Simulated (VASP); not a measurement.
A convergence study with VASP on Al3Sc (L1_2): one setting is varied, all else stays as given below, so the limit is that of these other settings. Each run relaxes cell and ions from the cell shown. The basis is that of the starting cell, so low cut-offs carry a Pulay error.

```yaml
crystal:
  lattice:
    - [4.10000, 0.00000, 0.00000]
    - [0.00000, 4.10000, 0.00000]
    - [0.00000, 0.00000, 4.10000]
  atoms:
    - { symbol: Sc, position: [0.00000, 0.00000, 0.00000] }
    - { symbol: Al, position: [0.00000, 0.50000, 0.50000] }
    - { symbol: Al, position: [0.50000, 0.00000, 0.50000] }
    - { symbol: Al, position: [0.50000, 0.50000, 0.00000] }
```

Calculation: PBE GGA, VASP's PBE PAW potentials (set 64) (plane waves; VASP 6.6.1). The tightest run used: 700 eV cut-off, 6×6×6 Γ-centred mesh, first-order Methfessel-Paxton smearing of 0.10 eV, potentials Sc_sv Al.

```json
[
 {"setting": "ENCUT = 150", "relaxed volume (Å³/atom)": "14.692", "E (eV/atom)": "-4.8890", "plane waves": "304"},
 {"setting": "ENCUT = 200", "relaxed volume (Å³/atom)": "16.783", "E (eV/atom)": "-4.8043", "plane waves": "466"},
 {"setting": "ENCUT = 250", "relaxed volume (Å³/atom)": "17.258", "E (eV/atom)": "-4.8142", "plane waves": "630"},
 {"setting": "ENCUT = 350", "relaxed volume (Å³/atom)": "17.255", "E (eV/atom)": "-4.8194", "plane waves": "1064"}
]
```

### Question
These are the cheaper rows. Estimate the results at ENCUT = 700, and how far the last row shown lies from them.

### Answer

```
quantity                  tightest run  last row shown is off by
------------------------  ------------  ------------------------
relaxed volume (Å³/atom)        17.279                    -0.024
E (eV/atom)                    -4.8210                    0.0016
```

Left out are rungs that failed or repeat a setting and relaxations that didn't move; long series are thinned to 24 rows.

The compound is Al3Sc in the L1_2 structure.
